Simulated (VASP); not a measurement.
OSZICAR of a VASP run on Ag₂S (relaxed from the fluorite structure, space group Fm-3m):

### OSZICAR
```
       N       E                     dE             d eps       ncg     rms          rms(c)
DAV:   1     0.135961871656E+03    0.13596E+03   -0.12224E+04  1044   0.118E+03
DAV:   2    -0.686680376044E+01   -0.14283E+03   -0.13890E+03  1116   0.269E+02
DAV:   3    -0.115328674863E+02   -0.46661E+01   -0.46253E+01  1222   0.480E+01
DAV:   4    -0.115828826231E+02   -0.50015E-01   -0.49718E-01  1150   0.523E+00
DAV:   5    -0.115834412015E+02   -0.55858E-03   -0.55854E-03  1162   0.568E-01    0.114E+01
DAV:   6    -0.109354764387E+02    0.64796E+00   -0.25635E+00  1116   0.177E+01    0.831E+00
DAV:   7    -0.109334163880E+02    0.20601E-02   -0.20106E-01  1054   0.324E+00    0.413E+00
DAV:   8    -0.109239382151E+02    0.94782E-02   -0.12306E-02  1086   0.775E-01    0.471E-01
DAV:   9    -0.109233782443E+02    0.55997E-03   -0.13331E-03  1112   0.440E-01    0.152E-01
DAV:  10    -0.109234209662E+02   -0.42722E-04   -0.39018E-04  1078   0.120E-01    0.498E-02
DAV:  11    -0.109234169093E+02    0.40569E-05   -0.39273E-05  1168   0.548E-02    0.128E-02
DAV:  12    -0.109234174401E+02   -0.53084E-06   -0.41441E-06  1076   0.197E-02
   1 F= -.10923417E+02 E0= -.10923562E+02  d E =-.109234E+02
```

Problem. Which electronic solver shows in the log?

Solution. It is blocked Davidson (ALGO = Normal, or the opening steps of other solvers). The INCAR had ALGO = Normal.

Problem. Can the final energy be trusted as converged?

Solution. The calculation finished and met its thresholds. It stopped with EDIFF = 1E-6, NELM = 100, NSW = 60 and EDIFFG = -0.02 after 1 ionic step (PBEsol GGA, plane waves, VASP's PBE PAW potentials (set 64)).

The structure was generated: Ag2S was put into the fluorite type (Fm-3m), which need not be its known phase. It was relaxed first. The start is the result of an earlier pass.
